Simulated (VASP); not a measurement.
# GeF2 (R-3m) in VASP: a series of runs

GeF2 is run at these levels: PBE, PBE+D3(BJ); tasks: relaxation of cell and atoms, single point.

All numbers are computed with VASP 6.6.1; they aren't measurements. Logs are shortened: lines on timing, memory, paths and dates and some standing lists are left out, and cuts for length are marked.

**1. The cell of the first run**

It takes space group R-3m (No. 166, trigonal). Conventional cell: a = 3.890 Å, b = 3.890 Å, c = 9.738 Å, α = 90.00°, β = 90.00°, γ = 120.00°. Within 3.2 Å of Ge (site symmetry -3m) lie 8 F at 2.39 to 2.43 Å. Within 3.2 Å of F (site symmetry 3m) lie 4 Ge at 2.39 to 2.43 Å and 6 F at 2.76 to 2.78 Å.

The cell was generated, and may not be a known phase.

**2. Relaxation of cell and atoms, PBE**

The input, INCAR:

```
SYSTEM = GeF2
ALGO = Normal ; EDIFF = 1E-7
EDIFFG = -0.01 ; ENCUT = 600
GGA = PE ; GGA_COMPAT = .False.
IBRION = 2 ; ISIF = 3
ISMEAR = 0 ; LASPH = .True.
LCHARG = .False. ; LREAL = .False.
LWAVE = .False. ; NELM = 120
NELMIN = 4 ; NSW = 100
PREC = Accurate ; SIGMA = 0.02
```

The input, KPOINTS:

```
k-points
0
Gamma
  6 6 6
  0 0 0
```

The input, POSCAR:

```
GeF2
1.0
    1.9447541725      1.1228043450      3.2460890717
   -1.9447541725      1.1228043450      3.2460890717
    0.0000000000     -2.2456086901      3.2460890717
Ge F
1 2
Direct
    0.5000000000      0.5000000000      0.5000000000
    0.2505266359      0.2505266359      0.2505266359
    0.7494733641      0.7494733641      0.7494733641
```

Potentials or basis: VASP PAW PBE potentials, release 64 (Ge_d, F).

On the command line:

```bash
> cat potpaw_PBE.64/Ge_d/POTCAR potpaw_PBE.64/F/POTCAR > POTCAR
> mpirun -np 1 vasp_std > vasp.out
```

OUTCAR:

```text
SYSTEM = GeF2
   EDIFF = 1E-7
   EDIFFG = -0.01
   ENCUT = 600
   GGA = PE
   IBRION = 2
   ISIF = 3
   ISMEAR = 0
   LASPH = .True.
   LREAL = .False.
   NELM = 120
   NELMIN = 4
   NSW = 100
   PREC = Accurate

 ion  position               nearest neighbor table
   1  0.500  0.500  0.500-   2 2.39   2 2.39   3 2.39   3 2.39   2 2.39   3 2.39
   2  0.251  0.251  0.251-   1 2.39   1 2.39   1 2.39
   3  0.749  0.749  0.749-   1 2.39   1 2.39   1 2.39

  LATTYP: Found a trigonal (rhomboedric) cell.
 ALAT       =     3.9471322058
 COS(alpha) =     0.5144923541

  Lattice vectors:

 A1 = (   1.9447541725,   1.1228043450,   3.2460890717)
 A2 = (  -1.9447541725,   1.1228043450,   3.2460890717)
 A3 = (   0.0000000000,  -2.2456086901,   3.2460890717)

Analysis of symmetry for initial positions (statically):
=====================================================================
 Subroutine PRICEL returns:
 Original cell was already a primitive cell.

 Routine SETGRP: Setting up the symmetry group for a
 trigonal (rhombohedral) supercell.

 Subroutine GETGRP returns: Found 12 space group operations
 (whereof 12 operations were pure point group operations)
 out of a pool of 12 trial point group operations.

The static configuration has the point symmetry D_3d.

Analysis of symmetry for dynamics (positions and initial velocities):
=====================================================================
 Subroutine PRICEL returns:
 Original cell was already a primitive cell.

 Routine SETGRP: Setting up the symmetry group for a
 trigonal (rhombohedral) supercell.

 Subroutine GETGRP returns: Found 12 space group operations
 (whereof 12 operations were pure point group operations)
 out of a pool of 12 trial point group operations.

The dynamic configuration has the point symmetry D_3d.

 Subroutine INISYM returns: Found 12 space group operations
 (whereof 12 operations are pure point group operations),
 and found     1 'primitive' translations

----------------------------------------------------------------------------------------

                                     Primitive cell

  volume of cell :      42.5285

  direct lattice vectors                    reciprocal lattice vectors
     1.944754172  1.122804345  3.246089072     0.257101904  0.148437853  0.102687673
    -1.944754172  1.122804345  3.246089072    -0.257101904  0.148437853  0.102687673
     0.000000000 -2.245608690  3.246089072     0.000000000 -0.296875707  0.102687673

  length of vectors
     3.947132206  3.947132206  3.947132206     0.314133639  0.314133639  0.314133639

  position of ions in fractional coordinates (direct lattice)
     0.500000000  0.500000000  0.500000000
     0.250526636  0.250526636  0.250526636
     0.749473364  0.749473364  0.749473364

  ion indices of the primitive-cell ions
   primitive index   ion index
                 1           1
                 2           2
                 3           3

----------------------------------------------------------------------------------------

 KPOINTS: k-points

Automatic generation of k-mesh.
 Grid dimensions read from file:
 generate k-points for:    6    6    6

 Generating k-lattice:

  Cartesian coordinates                     Fractional coordinates (reciprocal lattice)
     0.042850317  0.024739642  0.017114612     0.166666667  0.000000000 -0.000000000
    -0.042850317  0.024739642  0.017114612     0.000000000  0.166666667 -0.000000000
     0.000000000 -0.049479284  0.017114612    -0.000000000 -0.000000000  0.166666667

  Length of vectors
     0.052355607  0.052355607  0.052355607

  Shift w.r.t. Gamma in fractional coordinates (k-lattice)
     0.000000000  0.000000000  0.000000000

 Subroutine IBZKPT returns following result:
 ===========================================

 Found     32 irreducible k-points:

 Following reciprocal coordinates:
            Coordinates               Weight
  0.000000  0.000000  0.000000      1.000000
  0.166667 -0.000000  0.000000      6.000000
  0.333333  0.000000  0.000000      6.000000
  0.500000  0.000000  0.000000      3.000000
  0.166667  0.166667  0.000000      6.000000
  0.333333  0.166667  0.000000     12.000000
[... 16 lines left out ...]
  0.500000  0.500000  0.166667      6.000000
 -0.333333  0.500000  0.166667     12.000000
 [... further k-points ...]
   k-points           NKPTS =     32   k-points in BZ     NKDIM =     32   number of bands    NBANDS=     18
   number of dos      NEDOS =    301   number of ions     NIONS =      3
   total plane-waves  NPLWV =  32768
   dimension x,y,z NGX =    32 NGY =   32 NGZ =   32
   dimension x,y,z NGXF=    64 NGYF=   64 NGZF=   64
   ions per type =               1   2
   NGX,Y,Z   is equivalent  to a cutoff of  13.48, 13.48, 13.48 a.u.
   NGXF,Y,Z  is equivalent  to a cutoff of  26.96, 26.96, 26.96 a.u.
 SYSTEM =  GeF2
   PREC   = accura    normal or accurate (medium, high low for compatibility)
   ISTART =      0    job   : 0-new  1-cont  2-samecut
   ICHARG =      2    charge: 1-file 2-atom 10-const
   ISPIN  =      1    spin polarized calculation?
   LNONCOLLINEAR =      F non collinear calculations
   LSORBIT =      F    spin-orbit coupling
   LASPH  =      T    aspherical Exc in radial PAW
   ENCUT  =  600.0 eV  44.10 Ry    6.64 a.u.   7.88  7.88  7.88*2*pi/ulx,y,z
   NELM   =    120;   NELMIN=  4; NELMDL= -5     # of ELM steps
   EDIFF  = 0.1E-06   stopping-criterion for ELM
   LREAL  =      F    real-space projection
   EDIFFG = -.1E-01   stopping-criterion for IOM
   NSW    =    100    number of steps for IOM
   IBRION =      2    ionic relax: 0-MD 1-quasi-New 2-CG
   NFREE  =      1    steps in history (QN), initial steepest desc. (CG)
   ISIF   =      3    stress and relaxation
   ISYM   =      2    0-nonsym 1-usesym 2-fastsym
   POTIM  = 0.5000    time-step for ionic-motion
   TEBEG  =    0.0;   TEEND  =   0.0 temperature during run
   PSTRESS=    0.0 pullay stress
   NELECT =      28.0000    total number of electrons
   NUPDOWN=      -1.0000    fix difference up-down
   EMIN   =  10.00;   EMAX   =-10.00  energy-range for DOS
   EFERMI =   0.00;   METHOD = LEGACY
   ISMEAR =     0;   SIGMA  =   0.02  broadening in eV -4-tet -1-fermi 0-gaus
   EFERMI_NEDOS =   21; number of points for ismear=-14 and -15
   IALGO  =     38    algorithm
   IMIX   =      4    mixing-type and parameters
     AMIX     =   0.40;   BMIX     =  1.00
     AMIX_MAG =   1.60;   BMIX_MAG =  1.00
  volume/ion in A,a.u.               =      14.18        95.67
  Fermi-wavevector in a.u.,A,eV,Ry     =   1.424188  2.691325 27.596856  2.028312
  Thomas-Fermi vector in A             =   2.544706
   LORBIT       =      0    0 simple, 1 ext, 2 COOP (PROOUT), +10 PAW based schemes
   GGA     = PE    functional components
   LHFCALC =     F    Hartree Fock is set to
   AEXX    =    0.0000 exact exchange contribution
   IVDW    =     0    specifies the selected vdW correction
   LEPSILON=     F    determine dielectric tensor
   LRPA    =     F    only Hartree local field effects (RPA)
 conjugate gradient relaxation of ions
 non-spin polarized calculation
 Gauss-broadening in eV      SIGMA  =   0.02
  energy-cutoff  :      600.00
  volume of cell :       42.53
 maximum number of plane-waves:      1431
   NGX = 15   NGY = 15   NGZ = 15

--------------------------------------- Ionic step        1  -------------------------------------------

 number of electron      28.0000001 magnetization

 Free energy of the ion-electron system (eV)
  ---------------------------------------------------
  ext. energy  EPLUGINS =         0.00000000
  ---------------------------------------------------
  free energy    TOTEN  =       -13.89951617 eV

  energy without entropy =      -13.89951617  energy(sigma->0) =      -13.89951617

------------------------ aborting loop because EDIFF is reached ----------------------------------------

  FORCE on cell =-STRESS in cart. coord.  units (eV):
  Direction    XX          YY          ZZ          XY          YZ          ZX
  --------------------------------------------------------------------------------------
  -------------------------------------------------------------------------------------
  Total       -0.0116670     -0.0116670     -0.1709134      0.0000000      0.0000000      0.0000000
  in kB       -0.4395311     -0.4395311     -6.4388198      0.0000000      0.0000000      0.0000000
  external PRESSURE =      -2.4392940 kB  Pullay stress =       0.0000000 kB
[... 92 lines left out ...]
  FREE ENERGIE OF THE ION-ELECTRON SYSTEM (eV)
  ---------------------------------------------------
  free  energy   TOTEN  =       -13.8999856428 eV

  energy  without entropy=      -13.8999856428  energy(sigma->0) =      -13.89998564

[... ionic steps 4 to 9 ...]

--------------------------------------- Ionic step       10  -------------------------------------------

 number of electron      28.0000002 magnetization

------------------------ aborting loop because EDIFF is reached ----------------------------------------

  FORCE on cell =-STRESS in cart. coord.  units (eV):
  Direction    XX          YY          ZZ          XY          YZ          ZX
  --------------------------------------------------------------------------------------
  -------------------------------------------------------------------------------------
  Total       -0.0145045     -0.0145045     -0.0152946     -0.0000000      0.0000000      0.0000000
  in kB       -0.5479164     -0.5479164     -0.5777642     -0.0000000      0.0000000      0.0000000
  external PRESSURE =      -0.5578656 kB  Pullay stress =       0.0000000 kB
[... 59 lines left out ...]
  energy  without entropy=      -13.9008127175  energy(sigma->0) =      -13.90081272

--------------------------------------- Ionic step       12  -------------------------------------------

 number of electron      28.0000002 magnetization

 Free energy of the ion-electron system (eV)
  ---------------------------------------------------
  ext. energy  EPLUGINS =         0.00000000
  ---------------------------------------------------
  free energy    TOTEN  =       -13.90082527 eV

  energy without entropy =      -13.90082527  energy(sigma->0) =      -13.90082527

 E-fermi :   1.3769     XC(G=0):  -9.7969

 val. band max:        1.2199972086   @ k =   0.5000   0.5000   0.5000
 cond. band min:       5.0147500919   @ k =   0.5000   0.5000   0.0000
 fundamental gap:      3.7947528833
 Fermi energy:         1.3769091346

 k-point     1 :       0.0000    0.0000    0.0000
  band No.  band energies     occupation
      1     -22.0770      2.00000
      2     -22.0770      2.00000
      3     -22.0769      2.00000
      4     -22.0754      2.00000
      5     -22.0754      2.00000
      6     -20.6884      2.00000
[... 10 lines left out ...]
     17       6.7277      0.00000
     18      12.4846      0.00000
[... 466 lines left out ...]
      2     -22.0917      2.00000
      3     -22.0777      2.00000
      4     -22.0734      2.00000
      5     -22.0672      2.00000
      6     -20.1603      2.00000
[... 10 lines left out ...]
     17       8.2801      0.00000
     18      10.8077      0.00000

 [... further k-points ...]

------------------------ aborting loop because EDIFF is reached ----------------------------------------

  FORCE on cell =-STRESS in cart. coord.  units (eV):
  Direction    XX          YY          ZZ          XY          YZ          ZX
  --------------------------------------------------------------------------------------
  -------------------------------------------------------------------------------------
  Total       -0.0007524     -0.0007524     -0.0032918      0.0000000      0.0000000     -0.0000000
  in kB       -0.0284282     -0.0284282     -0.1243717      0.0000000      0.0000000     -0.0000000
  external PRESSURE =      -0.0604094 kB  Pullay stress =       0.0000000 kB
[... 18 lines left out ...]
  FREE ENERGIE OF THE ION-ELECTRON SYSTEM (eV)
  ---------------------------------------------------
  free  energy   TOTEN  =       -13.9008252699 eV

  energy  without entropy=      -13.9008252699  energy(sigma->0) =      -13.90082527

 reached required accuracy - stopping structural energy minimisation
```

Run time: 4.6 min. Hardware: 1 thread of Intel Xeon 8481C, shared host; peak memory 0.2 GiB.

Results:

* Free energy: -13.9008 eV
* Relaxed volume: 14.14 Å³/atom
* Relaxed cell: a = 3.915 Å, b = 3.915 Å, c = 3.915 Å, α = 59.98°, β = 59.98°, γ = 59.98°
* Space group after relaxing (to 0.1 Å): Fm-3m (No. 225)
* Energy gained by relaxing: 0.4 meV/atom
* Ionic steps: 12
* Pressure after relaxing: 0.0 GPa
* Largest force after relaxing: 0.008 eV/Å
* Band gap on the k mesh: 3.79 eV (least direct gap 4.12 eV)

Forces on the atoms (eV/Å):
```
Ge   0.000  0.000  0.000
F    0.000  0.000 -0.008
F    0.000  0.000  0.008
```

Step by step:
```tsv
step	energy change (eV)	largest force (eV/Å)	pressure (GPa)	volume (Å³)
1	0.0000	0.0037	-0.24	42.53
2	-0.0004	0.0038	0.01	42.40
3	-0.0005	0.0043	0.31	42.25
4	-0.0007	0.0056	0.30	42.26
5	-0.0012	0.0116	0.20	42.29
6	-0.0008	0.0258	0.09	42.35
7	-0.0012	0.0154	0.17	42.31
8	-0.0013	0.0107	-0.05	42.42
9	-0.0013	0.0114	0.01	42.41
10	-0.0013	0.0110	-0.06	42.41
11	-0.0013	0.0112	0.00	42.41
12	-0.0013	0.0084	-0.01	42.41
```

Final structure:
```
CELL_PARAMETERS angstrom
1.95688 1.12981 3.19670
-1.95688 1.12981 3.19670
0.00000 -2.25961 3.19670
ATOMIC_POSITIONS crystal
Ge 0.50000 0.50000 0.50000
F 0.25020 0.25020 0.25020
F 0.74980 0.74980 0.74980
```

**3. Single point, PBE+D3(BJ)**

This run uses another cell than the first one, of 13.75 Å³/atom.

The input, INCAR:

```
SYSTEM = GeF2
PREC     = Accurate       ! precision mode
ENCUT    = 600            ! plane-wave cutoff, eV
EDIFF    = 1E-6           ! SCF threshold, eV
ISMEAR   = 0              ! smearing method
SIGMA    = 0.02           ! smearing width, eV
LREAL    = .False.        ! projectors in reciprocal space
LASPH    = .True.         ! aspherical terms in the spheres
NELM     = 120            ! most SCF steps
ALGO     = Normal         ! electronic algorithm
ISIF     = 2              ! what is computed and relaxed
LWAVE    = .False.        ! write WAVECAR
LCHARG   = .True.         ! write CHGCAR
GGA      = PE             ! functional
IVDW     = 12             ! dispersion correction
LELF     = .True.         ! ELF
LVHAR    = .True.       
NBANDS   = 21             ! bands
GGA_COMPAT= .False.
```

The input, KPOINTS:

```
regular mesh
0
Gamma
  6 6 6
  0 0 0
```

The input, POSCAR:

```
GeF2
1.0
    1.9384907293      1.1191881443      3.1689129645
   -1.9384907293      1.1191881443      3.1689129645
    0.0000000000     -2.2383762888      3.1689129644
Ge F
1 2
Direct
    0.5000000000      0.5000000000      0.5000000000
    0.2500346289      0.2500346289      0.2500346289
    0.7499653711      0.7499653711      0.7499653711
```

Potentials or basis: VASP PAW PBE potentials, release 64 (Ge_d, F).

On the command line:

```bash
> cat potpaw_PBE.64/Ge_d/POTCAR potpaw_PBE.64/F/POTCAR > POTCAR
> mpirun -np 1 vasp_std > vasp.out
```

It took 23 s on 1 thread of Intel Xeon (Emerald Rapids), shared host; peak memory 0.2 GiB.

The run converged. Its results:

```yaml
Free_energy: -14.2937 eV
Pressure: 5.5 GPa
Band_gap_on_the_k_mesh: 3.80 eV (least direct gap 4.12 eV)
Dispersion_energy_per_atom: -0.135 eV
```

Levels at points of the mesh, in eV from the valence-band top:
| k point | band 10 | band 11 | band 12 | band 13 | band 14 | band 15 | band 16 | band 17 | band 18 | band 19 |
| --- | --- | --- | --- | --- | --- | --- | --- | --- | --- | --- |
| (0.00, 0.00, 0.00) | -3.62 | -3.62 | -2.59 | -2.59 | -2.59 | 5.50 | 5.52 | 5.52 | 11.34 | 14.63 |
| (0.50, 0.00, 0.00) | -3.57 | -3.57 | -3.10 | -3.10 | 0.00 | 4.92 | 6.59 | 6.60 | 13.63 | 13.90 |
| (0.50, 0.50, 0.00) | -4.73 | -2.13 | -2.13 | -1.94 | -0.32 | 3.80 | 7.22 | 7.22 | 9.09 | 14.54 |
| (0.50, 0.50, 0.50) | -3.57 | -3.57 | -3.10 | -3.10 | 0.00 | 4.91 | 6.60 | 6.60 | 13.64 | 13.91 |

Caveat: three body term missing; the cell stands under pressure. A k mesh can miss the band edges.

(Part 1 of 2 ends here.)
